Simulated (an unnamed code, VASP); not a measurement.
# TaWSeSO2 (1T-TaO2 under 2H-WSSe, AB): VASP beside the unnamed code

One calculation is typed for both programs; each brings its own data sets. How far apart do they land? The structure shown is the end of the unnamed-code relaxation below.

Calculated with the unnamed code; plane waves, with VASP 6.6.1 beside it; PBE with D3(BJ).

## Step 1: The starting structure

The cell holds 6 atoms: 2 O, 1 Ta, 1 Se, 1 W and 1 S. Its edges and angles: a = 3.164 Å, b = 3.164 Å, c = 49.157 Å, α = 90.0°, β = 90.0°, γ = 120.0°. Vacuum lies along c.

## Step 2: unnamed code: relaxation, PBE with D3(BJ)

The unnamed code runs on its default PAW (the set named soft_2) files.

This run makes the geometry at which the two programs are then compared.

input.yaml reads:

```yaml
crystal:
  lattice:
    - [3.217245, 0.0, 0.0]
    - [-1.6086225, 2.7862159002, 0.0]
    - [0.0, 0.0, 49.1573824675]
  atoms:
    - { symbol: O, position: [0.6666666667, 0.3333333333, 0.4078736294] }
    - { symbol: Ta, position: [0.0, 0.0, 0.4328197264], spin: 1.0 }
    - { symbol: O, position: [0.3333333333, 0.6666666667, 0.4577658233] }
    - { symbol: Se, position: [0.6666666667, 0.3333333333, 0.5187942965] }
    - { symbol: W, position: [0.3333333333, 0.6666666667, 0.5576637367] }
    - { symbol: S, position: [0.6666666667, 0.3333333333, 0.5921263706] }
  periodic: [true, true, false]
magnetization:
  spin_polarized: true
kpoints:
  mp_grid: { grid: [12, 12, 1] }
hamiltonian:
  xc: pbe
  dispersion: d3bj
scf:
  occupations: { method: fermi_dirac, width: 0.05 }
  convergence: { dr2_threshold: 1.0e-09 }
relax:
  f_tol: 0.004
  max_steps: 90
  cell: {}
output:
  write_potential: true
  write_density: true
  volumetric_format: npy
```

Run with:

```sh
$ dft run input.yaml --threads 4 --pin off --max-ram 12288MiB --backend cpu --events-out ev --progress --plain --runs-dir out
```

Numbers of over 12 decimals in the logs are rounded to 6 here.

Log:

```text
Warning: relax.cell: scf.convergence.dr2_threshold = 1e-9 eV is looser than the 1.65205594536e-10 eV advised for a relaxation that steers and ends on the stress (1e-10 eV for each atom of the cell: 6, times the square of relax.cell.stress_2d_tol = 0.05 N/m over 19.1 Å (the atoms' height at the walk's start and 5 Å past either face), 2.624e-2 GPa, over a crystal's default 0.05). What an SCF threshold leaves in a stress goes as its square root, and in the free energy as the threshold itself, and one threshold admits the most on a small cell: [figures from the program's tests cut] Set scf.convergence.dr2_threshold to 1.65205594536e-10 eV or tighter. [rest of the remark cut]
Engine: dft, aarch64-unknown-linux-gnu
Pseudopotentials: kind: paw
Pseudopotential: O, paw, valence charge 6, recommended cutoff 420 eV (normal), O.paw
Pseudopotential: Ta, paw, valence charge 13, recommended cutoff 420 eV (normal), Ta.paw
Pseudopotential: Se, paw, valence charge 16, recommended cutoff 420 eV (normal), Se.paw
Pseudopotential: W, paw, valence charge 14, recommended cutoff 420 eV (normal), W.paw
Pseudopotential: S, paw, valence charge 6, recommended cutoff 420 eV (normal), S.paw
Functional definition: PBE
  parameter kappa = 0.804
  parameter beta = 0.066725
  exchange = pbe_x(kappa = kappa, mu = beta*pi^2/3)
  correlation = pbe_c(beta = beta)
Crystal: 6 atoms, lattice volume = 440.644 Å³
Basis set: ecut = 420 eV, 8745 PW (Γ), exchange–correlation on 48×48×720 points (8 copies of the dense FFT grid, shifted against one another)
Bands: 38, of which v1, the nominal top of the filled ones, is band 31 counted from 1 (30 counted from 0)
Symmetry: 6 space group operations
Space group: P3m1 (ITA 156), of the structure as read, at distance tolerance 7.6e-5 Å
Magnetic group: BNS 156.49 (UNI 1279), of the structure as read, at distance tolerance 7.6e-5 Å
k-points: 19 of 144 (time reversal used)
Non-local potential: O, projectors of the file, l = 0: 2, l = 1: 2, l = 2: 1
Non-local potential: Ta, projectors of the file, l = 0: 3, l = 1: 2, l = 2: 2, l = 3: 1
Non-local potential: Se, projectors of the file, l = 0: 2, l = 1: 2, l = 2: 3, l = 3: 1
Non-local potential: W, projectors of the file, l = 0: 3, l = 1: 2, l = 2: 2, l = 3: 1
Non-local potential: S, projectors of the file, l = 0: 2, l = 1: 2, l = 2: 2
PAW form: soft (Blöchl's): semilocal exchange-correlation on the pseudo side does not see the compensation charge
PAW one-centre angular grid: O, 110 points (default); XC on 64 Gauss nodes
PAW one-centre angular grid: Ta, 590 points (default); XC on 64 Gauss nodes
PAW one-centre angular grid: Se, 590 points (default); XC on 64 Gauss nodes
PAW one-centre angular grid: W, 590 points (default); XC on 64 Gauss nodes
PAW one-centre angular grid: S, 110 points (default); XC on 64 Gauss nodes
Starting moments: Σ|m| = 1 μB on 1 of 6 sites
Initial wavefunctions: pseudopotential atomic-orbital guess
Functional: x = pbe(κ = 0.804, μ = 0.219515), c = pbe(β = 0.066725)
SCF iter   1: F=—  HF=-27830.271212 eV  |F-HF|=—  |Δ(HF+E_count)|=         —  Δρ=2.66e-2 (↑2.66e-2 ↓2.50e-2)  dr2=1.54e1  dr2_m=3.63e-2  M=0.602 μB ∫|m|=0.620 μB  β_m=0.30  ethr=3.10e-3  ⟨swp⟩=14.9  Hψ=9665  notcnv=0
Mixer restart at iter 1: flushing history
preconditioner: auto → LDOS  [metal: Δε(μ)=0.018 eV  Ē_g=8.142 eV  σ=0.050 eV  W_gap=0.09  n_scr=30 (ndim 8)  ℏωp=9.8 eV  f_vac=0.745  D(μ)=1.32/eV (n_scr^D=10)]
spin=Collinear: LDOS preconditioning applied to the charge; magnetization (m = ρ↑ − ρ↓) channel mixes plain (no charge-response kernel on spin).
SCF iter   2: F=—  HF=-27828.622634 eV  |F-HF|=—  |Δ(HF+E_count)|=    1.65e0  Δρ=1.50e-2 (↑1.50e-2 ↓1.46e-2)  dr2=2.69e1  dr2_m=1.75e-2  M=0.558 μB ∫|m|=0.583 μB  β_m=0.33  ethr=3.10e-3  ⟨swp⟩=4.0  Hψ=3235  notcnv=0  defer=62
SCF iter   3: F=—  HF=-27827.770908 eV  |F-HF|=—  |Δ(HF+E_count)|=   8.52e-1  Δρ=1.06e-2 (↑1.06e-2 ↓9.87e-3)  dr2=5.66e0  dr2_m=1.03e-2  M=0.558 μB ∫|m|=0.581 μB  β_m=0.59  ethr=3.10e-3  ⟨swp⟩=2.6  Hψ=2309  notcnv=0  defer=66
SCF iter   4: F=—  HF=-27827.334204 eV  |F-HF|=—  |Δ(HF+E_count)|=   4.37e-1  Δρ=2.36e-3 (↑2.01e-3 ↓2.36e-3)  dr2=1.06e0  dr2_m=1.09e-3  M=0.498 μB ∫|m|=0.510 μB  β_m=0.65  ethr=3.10e-3  ⟨swp⟩=4.2  Hψ=3053  notcnv=0  defer=69
[...]
eigensolver tolerance schedule: the retry pair's looser diagonalisation over-reported the residual by 18212.58 of it (diagonalisation noise at 1.32 of the residual, at the tolerance the schedule requests for it); recorded, not acted on — ethr = c·dr2/N_el stays at c = 1.0e-1
preconditioner: auto → LDOS  [metal: Δε(μ)=0.136 eV  Ē_g=9.957 eV  σ=0.050 eV  W_gap=0.48  n_scr=26 (ndim 8)  ℏωp=10.6 eV  f_vac=0.766  D(μ)=0.93/eV (n_scr^D=8)]
spin=Collinear: LDOS preconditioning applied to the charge; magnetization (m = ρ↑ − ρ↓) channel mixes plain (no charge-response kernel on spin).
SCF iter   2: F=—  HF=-27828.574608 eV  |F-HF|=—  |Δ(HF+E_count)|=   1.26e-4  Δρ=5.06e-7 (↑5.06e-7 ↓4.16e-7)  dr2=4.79e-9  dr2_m=1.02e-10  M=0.991 μB ∫|m|=1.001 μB  β_m=0.30  ethr=5.32e-12  ⟨swp⟩=7.9  Hψ=7092  notcnv=0
SCF iter   3: F=—  HF=-27828.574608 eV  |F-HF|=—  |Δ(HF+E_count)|=   2.56e-9  Δρ=4.37e-7 (↑4.37e-7 ↓3.81e-7)  dr2=9.42e-10  dr2_m=1.00e-10  M=0.991 μB ∫|m|=1.001 μB  β_m=0.41  ethr=5.32e-12  ⟨swp⟩=3.1  Hψ=2156  notcnv=0
SCF iter   4: F=-27828.574608 eV  HF=-27828.574608 eV  |F-HF|=5.61e-9  |Δ(HF+E_count)|=   4.35e-9  Δρ=2.75e-7 (↑2.75e-7 ↓2.35e-7)  dr2=5.04e-10  dr2_m=4.96e-11  M=0.991 μB ∫|m|=1.001 μB  ethr=1.54e-12  ⟨swp⟩=15.6  Hψ=12966  notcnv=0
SCF 16 converged in 4 iterations: F = -27828.574608 eV  dr2 = 5.04e-10
relax step  16: F+E_penalty+E_count = -27828.57460763 eV  Δ(F+E_penalty+E_count) = +9.608e-5 eV  max|allowed force component| = 3.055e-3 eV/Å  Δτ_max = 0.0000 Å  P = +0.006 N/m  Ω = 426.237 Å³  fix = [c, alpha, beta]  reactions: c +0.000 N/m  stress off target by 6.21e-3 N/m on what of the cell is left free  SCF on the basis re-selected at this cell (its energy is not comparable with the rows above)  (4 SCF iters)
basis re-selected at this cell: Δ(F+E_penalty+E_count) = +9.608e-5 eV, ΔP = -0.002 N/m vs the last step (what re-selecting the basis moved, of the pressure what is left beyond the Pulay correction that the steps carried, after the strain that the cell walked since its last selection, with what the two solves' SCF thresholds leave and, on support functions, any second-order correction that the steps lacked; it is no m [...]
WARN: The output density's exchange-correlation potential varies sharply where the density is thin. Do not read a vacuum level from v_tot or v_xc, or from such a field of the output density. On a cell that repeats whose density bears no net charge and no dipole along the vacuum's axis use v_es (v_loc + v_h of the components); under efield.dipole_correction with no amplitude use v_es + v_field, which holds any externa [...]
SCF converged after 4 iterations
Magnetization: 0.9906 μB (30.9953 up, 30.0047 down)
Absolute magnetization: 1.0029 μB (∫|ρ↑−ρ↓|, with the PAW one-centre terms)
Spin contamination: 0.0032 ħ² per cell (⟨S²⟩ above its minimum at these occupations)
Per-site moments (μB) at R_I (Å): [(0.040781, 0.862719), (0.403614, 0.860585), (0.040656, 0.860585), (0.000661417, 1.039972), (0.00148646, 0.991959), (0.000268723, 0.991959)]
Free energy (F): -27828.574608 eV
Harris-Foulkes:  -27828.574608 eV  (|F-HF|=5.61e-9)
Internal energy: -27828.566509 eV  (E = F + TS)
E sigma→0 (E₀):  -27828.570558 eV
Entropy (-TS):   -0.008099 eV (-1.350 meV/atom)
Fermi energy:    -4.830305 eV
--- Per-component energies (eV) ---
  E_band       = -1778.420435
  E_kinetic    = 1394.322037
  E_local      = -358363.093763  (includes V_loc(G=0)·N_el)
  E_nonlocal   = -456.933368
  E_hartree    = 178280.147301
  E_xc         = -835.207305
  E_vxc        = -817.966427  (∫ρ·V_xc dr)
  E_paw        = -19786.577091  (= ΣΔE_a)
  E_vpaw       = -95.044823  (= ΣTr[D̂ρ^β])
  E_aug_tail   = 0.004521  (compensation charges beyond the density's cutoff)
  E_ewald      = 171940.449402
  E_disp       = -1.678243  (pairwise vdW)
  E_smearing   = -0.008099  (= −TS)
  E_closure    = -0.000000  (closes the sum)
  Σ components = -27828.574608   (vs F -27828.574608, Δ=0.00e0)
--- Forces (eV/Å), atoms counted from 1 ---
  atom   1  O      0.00000000     0.00000000     0.00028093
  atom   2  Ta     0.00000000     0.00000000     0.00030936
  atom   3  O      0.00000000     0.00000000    -0.00068095
  atom   4  Se     0.00000000     0.00000000     0.00130308
  atom   5  W      0.00000000     0.00000000     0.00184053
  atom   6  S      0.00000000     0.00000000    -0.00305521
  max |Σ_I F_I| component: 2.26e-6 eV/Å
--- 2D stress c σ (N/m, compression-positive) ---
        0.006213       0.000000       0.000000
       -0.000000       0.006213       0.000000
        0.000000       0.000000       0.000000
  P = ½ c Tr σ = 0.0062 N/m
--- Band table (eV; the first three rows and the last of 38) ---
  k-point 0 ↑: bands = [... 27 lower, -6.3614, -6.3614, -5.6626, -5.3161, -5.3161, -3.9515, -2.2109, -2.2109, ... 3 higher]
  k-point 1 ↑: bands = [... 27 lower, -6.5267, -6.4426, -5.6763, -5.2702, -5.1265, -3.8416, -2.4595, -2.3206, ... 3 higher]
  k-point 2 ↑: bands = [... 27 lower, -6.8023, -6.7250, -5.8474, -5.2458, -4.6713, -3.6774, -3.1021, -2.4506, ... 3 higher]
  k-point 18 ↓: bands = [... 27 lower, -8.7074, -7.8351, -5.3215, -4.1688, -3.2466, -3.2333, -3.1891, -2.3692, ... 3 higher]
  the weakly bound empty levels are not read free of the cell's end (no_gap_told)
--- Relaxed structure (14 steps of the walk, 14 accepted, 2 SCFs on fresh bases) ---
  F+E_penalty+E_count = -27828.57460763 eV   max|allowed force component| = 3.055e-3 eV/Å   (the final SCF, on the basis selected at the relaxed cell)
  cell:  # Å, volume = 426.2372 Å³
    - [3.164215, -1.9625085323347736e-18, 0]
    - [-1.582107, 2.740290, 0]
    - [0, 0, 49.1573824675]
  atoms:
    - { symbol: O, position: [0.666667, 0.333333, 0.417001] }
    - { symbol: Ta, position: [-2.5621729967834703e-17, -1.8503717076815165e-17, 0.437714] }
    - { symbol: O, position: [0.333333, 0.666667, 0.458209] }
    - { symbol: Se, position: [0.666667, 0.333333, 0.517206] }
    - { symbol: W, position: [0.333333, 0.666667, 0.552551] }
    - { symbol: S, position: [0.666667, 0.333333, 0.584363] }
```

Run time: 8.9 min. Hardware: 4 threads of Arm Neoverse V1, shared host; peak memory 1.1 GiB.

[end of part 1 of 2]

[Lines on the potential files, build, host, timing and source positions are cut from VASP's logs without a mark.]

[Logs are printed without paths, hosts, clocks, repeated set-up lines and the standing remarks that a program may print on its own settings, such as how far it seeks lower states.]

[Hosts, paths, dates, database ids (printed as entryN), source tags and the programs' standing remarks are cut or masked in the printed files.]

[VASP runs that did not converge can be left out without a line of their own.]
